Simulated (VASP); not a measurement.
```xyz
2
Lattice="0.0000 2.5739 2.5496 2.5541 0.0000 2.5496 2.5541 2.5739 0.0000" Properties=species:S:1:pos:R:3 pbc="T T T"
Sr     0.0000     0.0000     0.0000
O      2.5745     2.5739     2.5496
```

The base run (VASP): PBE GGA, plane waves, VASP's PBE PAW potentials (set 64). Settings: 520 eV cut-off, 8×8×8 Γ-centred mesh, Gaussian smearing of 0.050 eV, potentials Sr_sv O.

One setting is varied; ΔE counts from the most expensive setting. The base run took about 30 core-seconds. Costs are core time on shared hosts, one run each; read them as rough ratios.

Pressures at a finite cut-off, here 520 eV, hold a Pulay part, which wasn't tested here.

```csv
setting,cost over the base run,electronic steps,ΔE (meV/atom),pressure (GPa)
"KGAMMA = .TRUE., KSPACING = 0.8, KPOINTS file removed",about 1/5,14,12.7,5.01
"KGAMMA = .TRUE., KSPACING = 0.6, KPOINTS file removed",about 1/5,14,1.8,4.84
"KGAMMA = .TRUE., KSPACING = 0.4, KPOINTS file removed",within a factor of 2,13,0.1,4.82
"KGAMMA = .TRUE., KSPACING = 0.35, KPOINTS file removed",within a factor of 2,13,0.0,4.82
base run,reference,14,0.0,4.82
"KGAMMA = .TRUE., KSPACING = 0.2, KPOINTS file removed",within a factor of 2,13,0.0,4.82
```

Left out are runs that failed, have no time on record or changed the cell.

The compound is SrO in the rock salt structure. The cell was not relaxed at this level, it is distorted from the ideal structure.
